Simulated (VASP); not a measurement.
Here is a VASP 6.6.1 calculation.

File INCAR:

```
PREC = Accurate
ENCUT = 600
EDIFF = 1E-7
ISMEAR = 0
SIGMA = 0.1
LREAL = F
LASPH = T
NELM = 100
ALGO = Fast
ISIF = 3
LWAVE = F
LCHARG = F
GGA = PE
IBRION = 2
NSW = 90
EDIFFG = -0.04
```

Contents of KPOINTS:

```
regular mesh
0
Gamma
  4 4 4
```

Contents of POSCAR:

```
Hf3Te
1.0
    4.8727180164      0.0000000000      0.0000000000
    0.0000000000      4.8727180164      0.0000000000
    0.0000000000      0.0000000000      4.8727180164
Hf Te
3 1
Direct
    0.5000000000      0.0000000000      0.0000000000
    0.0000000000      0.5000000000      0.0000000000
    0.0000000000      0.0000000000      0.5000000000
    0.0000000000      0.0000000000      0.0000000000
```

Potentials or basis: VASP PAW PBE potentials, release 64 (Hf_pv, Te).

Launch:

```console
$ cat potpaw_PBE.64/Hf_pv/POTCAR potpaw_PBE.64/Te/POTCAR > POTCAR
$ mpirun -np 1 vasp_std > vasp.out
```

Q: Estimate the band gap on the k mesh.

A: None (metal or under the smearing width).

Q: Estimate the space group after relaxing (to 0.05 Å).

A: Pm-3m (No. 221).

Q: What does it give for the relaxed cell?

A: a = 5.299 Å, b = 5.299 Å, c = 5.299 Å, α = 90.00°, β = 90.00°, γ = 90.00°.

Final structure:
```yaml
crystal:
  lattice:
    - [5.29875, 0.00000, 0.00000]
    - [0.00000, 5.29875, 0.00000]
    - [0.00000, 0.00000, 5.29875]
  atoms:
    - { symbol: Hf, position: [0.50000, 0.00000, 0.00000] }
    - { symbol: Hf, position: [0.00000, 0.50000, 0.00000] }
    - { symbol: Hf, position: [0.00000, 0.00000, 0.50000] }
    - { symbol: Te, position: [0.00000, 0.00000, 0.00000] }
```

 The run has no spin-orbit coupling, so splittings on Hf, Te are missing.

Timing: the PBE cell relaxation behind this (4 atoms in its input) took 5.7 min (wall time) on one MPI rank of Intel Xeon Platinum 8259CL (Skylake/Cascade Lake). The host was shared, so the time is rough.
